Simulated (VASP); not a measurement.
Calculation: PBEsol GGA, VASP's PBE PAW potentials (set 64) (plane waves; VASP).

Gaps are without spin-orbit coupling.

Order these relaxed crystals by band gap, smallest first: MoS2, P6_3/mmc (194); LiCl, Fm-3m (225); TeO2, P2_12_12_1 (19); MgO, Fm-3m (225).

MoS2, P6_3/mmc (194) (0.90 eV), TeO2, P2_12_12_1 (19) (2.93 eV), MgO, Fm-3m (225) (4.65 eV), LiCl, Fm-3m (225) (6.37 eV)
